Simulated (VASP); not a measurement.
Output of a VASP run:

**OSZICAR**
```
       N       E                     dE             d eps       ncg     rms          rms(c)
DAV:   1     0.203990762295E+03    0.20399E+03   -0.12854E+04  1362   0.183E+03
DAV:   2     0.913912174659E+01   -0.19485E+03   -0.19131E+03  1480   0.410E+02
DAV:   3    -0.129125367662E+02   -0.22052E+02   -0.21564E+02  1729   0.125E+02
DAV:   4    -0.136329926203E+02   -0.72046E+00   -0.71955E+00  1701   0.236E+01
DAV:   5    -0.136516653423E+02   -0.18673E-01   -0.18671E-01  2139   0.381E+00    0.866E+00
DAV:   6    -0.131741537937E+02    0.47751E+00   -0.11964E+00  2052   0.124E+01    0.629E+00
DAV:   7    -0.131504857641E+02    0.23668E-01   -0.29143E-01  1804   0.376E+00    0.205E+00
DAV:   8    -0.131501375984E+02    0.34817E-03   -0.26779E-02  1779   0.175E+00    0.656E-01
DAV:   9    -0.131505852977E+02   -0.44770E-03   -0.24888E-03  1718   0.415E-01    0.146E-01
DAV:  10    -0.131505819529E+02    0.33448E-05   -0.32787E-04  1972   0.156E-01    0.760E-02
DAV:  11    -0.131506370132E+02   -0.55060E-04   -0.83188E-05  1613   0.602E-02    0.193E-02
DAV:  12    -0.131506380371E+02   -0.10239E-05   -0.37417E-06  1944   0.153E-02    0.158E-02
DAV:  13    -0.131506400667E+02   -0.20296E-05   -0.41979E-06  1574   0.156E-02    0.388E-03
DAV:  14    -0.131506400624E+02    0.43128E-08   -0.10666E-07  1584   0.247E-03
   1 F= -.14225973E+02 E0= -.14225973E+02  d E =0.000000E+00
```

### OUTCAR
```
------------------------ aborting loop because EDIFF is reached ----------------------------------------
  Edisp (eV):   -1.07533
  FORCE on cell =-STRESS in cart. coord.  units (eV):
  Direction    XX          YY          ZZ          XY          YZ          ZX
  --------------------------------------------------------------------------------------
  Total      -0.02461    -0.02461     0.02433    -0.00000     0.00000     0.00000
  in kB      -0.58381    -0.58381     0.57734    -0.00000     0.00000     0.00000
  external pressure =       -0.20 kB  Pullay stress =        0.00 kB
  volume of cell :       67.53
      direct lattice vectors                 reciprocal lattice vectors
     1.834368287 -3.177219354  0.000000000     0.272573399 -0.157370312  0.000000000
     1.834368287  3.177219354  0.000000000     0.272573399  0.157370312  0.000000000
     0.000000000  0.000000000  5.793046130     0.000000000  0.000000000  0.172620756
  FREE ENERGIE OF THE ION-ELECTRON SYSTEM (eV)
  ---------------------------------------------------
  free  energy   TOTEN  =       -14.2259728620 eV

  energy  without entropy=      -14.2259728620  energy(sigma->0) =      -14.22597286

 total charge

# of ion       s       p       d       tot
------------------------------------------
    1        1.022   1.031  10.139  12.193
    2        1.367   2.334   0.000   3.700
    3        1.367   2.334   0.000   3.700
--------------------------------------------------
tot          3.756   5.699  10.139  19.593

 Electric field gradients after diagonalization (V/A^2)
 (convention: |V_zz| > |V_xx| > |V_yy|)
----------------------------------------------------------------------
 ion       V_xx      V_yy      V_zz     asymmetry (V_yy - V_xx)/ V_zz
----------------------------------------------------------------------
   1      -5.650    -5.645    11.295       0.000
   2      21.820    21.819   -43.638       0.000
   3      21.820    21.819   -43.638       0.000
```
(Selected blocks of OUTCAR.)

### POSCAR
```
SnS2
1
    1.8343682873    -3.1772193539    -0.0000000000
    1.8343682873     3.1772193539     0.0000000000
    0.0000000000    -0.0000000000     5.7930461302
Sn S
1 2
Direct
  0.0000000000   0.0000000000   0.0000000000
  0.3333330000   0.6666670000   0.2548070585
  0.6666670000   0.3333330000   0.7451929415
```

Problem. Write an INCAR and KPOINTS that could have produced this output.

Solution. This is not unique; one that fits is the input of the run itself, PBE GGA with D4 dispersion, plane waves, VASP's PBE PAW potentials (set 64).

INCAR:
```
! general
SYSTEM =SnS2
PREC   =Accurate
ENCUT  =520
LREAL  =.FALSE.   ! projection in real space or not
LASPH  =.TRUE.

! electronic loop
EDIFF  =1E-7
NELM   =100
ALGO   =Normal
LMAXMIX=4

! smearing
ISMEAR =-5   ! tetrahedra, Bloechl

! functional
GGA    =PE   ! PBE
IVDW   =13

! ions
ISIF   =2   ! forces and stress, cell fixed

! output
LWAVE  =.FALSE.
LCHARG =.TRUE.
LORBIT =11
NEDOS  =601

! other
LEFG   =.TRUE.
```

KPOINTS:
```
Automatic mesh
0
Gamma
8 8 5
0 0 0
```

POTCAR, in this order: Sn_d S (PBE.64 set). Program: vasp_std.

The compound is SnS2 in the 1T layered structure. It was relaxed first.
